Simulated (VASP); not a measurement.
Input of a VASP 6.6.1 run:

The input INCAR:

```
SYSTEM = Ta7O
ALGO = Normal
EDIFF = 1E-5
EDIFFG = -0.04
ENCUT = 520
GGA = PE
IBRION = 2
ISIF = 2
ISMEAR = 1
LASPH = .TRUE.
LCHARG = .FALSE.
LREAL = .FALSE.
LWAVE = .FALSE.
NCORE = 4
NELM = 100
NSW = 40
PREC = Accurate
SIGMA = 0.1
```

File KPOINTS:

```
k-points
0
G
  6 12 1
  0 0 0
```

File POSCAR:

```
Ta7O
1.0
    3.3200000000      4.6951890271      0.0000000000
   -1.6600000000      2.3475945135      0.0000000000
    0.0000000000      0.0000000000     28.0855670812
Ta O
14 2
Direct
    0.0000000000      0.0000000000      0.2492383358
    0.5000000000      0.0000000000      0.2492383358
    0.2500000000      0.5000000000      0.3328255572
    0.7500000000      0.5000000000      0.3328255572
    0.0000000000      0.0000000000      0.4164127786
    0.5000000000      0.0000000000      0.4164127786
    0.2500000000      0.5000000000      0.5000000000
    0.7500000000      0.5000000000      0.5000000000
    0.0000000000      0.0000000000      0.5835872214
    0.5000000000      0.0000000000      0.5835872214
    0.2500000000      0.5000000000      0.6671744428
    0.7500000000      0.5000000000      0.6671744428
    0.0000000000      0.0000000000      0.7507616642
    0.5000000000      0.0000000000      0.7507616642
    0.1650000000      0.3300000000      0.7970487837
    0.1650000000      0.3300000000      0.2029512163
```

Potentials or basis: VASP PAW PBE potentials, release 64 (Ta_pv, O).

Command:

```bash
$ cat potpaw_PBE.64/Ta_pv/POTCAR potpaw_PBE.64/O/POTCAR > POTCAR
$ mpirun -np 8 vasp_std > vasp.out
```

(1) What does it give for the energy gained by relaxing?

(2) What does it give for the band gap on the k mesh?

Answers

(1) 53.4 meV/atom.

(2) none (metal or under the smearing width).

Timing: the PBE relaxation behind this (16 atoms in its input) took 71 min on 8 MPI ranks of Intel Xeon Platinum 8488C (Sapphire Rapids). The host was shared, so the time is rough.
